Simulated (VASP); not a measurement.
Here is the system:

```yaml
crystal:
  lattice:
    - [3.79193, 0.00000, 0.00000]
    - [-1.89596, 3.28391, 0.00000]
    - [0.00000, 0.00000, 6.59620]
  atoms:
    - { symbol: Y, position: [0.66667, 0.33333, 0.71734] }
    - { symbol: Y, position: [0.33333, 0.66667, 0.28266] }
    - { symbol: S, position: [0.00000, 0.00000, 0.00000] }
    - { symbol: O, position: [0.33333, 0.66667, 0.62965] }
    - { symbol: O, position: [0.66667, 0.33333, 0.37035] }
```

Method: r2SCAN meta-GGA, VASP's PBE PAW potentials (set 64) (plane waves; VASP). Settings: 520 eV cut-off, 6×6×3 Γ-centred mesh, Gaussian smearing of 0.050 eV, potentials Y_sv S O.

**Question.** Estimate the energy per atom (σ→0).

**Answer.** 
| Quantity | Result |
|---|---|
| energy per atom (σ→0) | -15.648 eV/atom |

Total energies compare only between runs with the same potentials, cut-off and functional.

The structure comes from a computed database's Y2SO2 entry (P-3m1); how it stands against other phases isn't given here. It was relaxed first. The start is the result of an earlier pass.
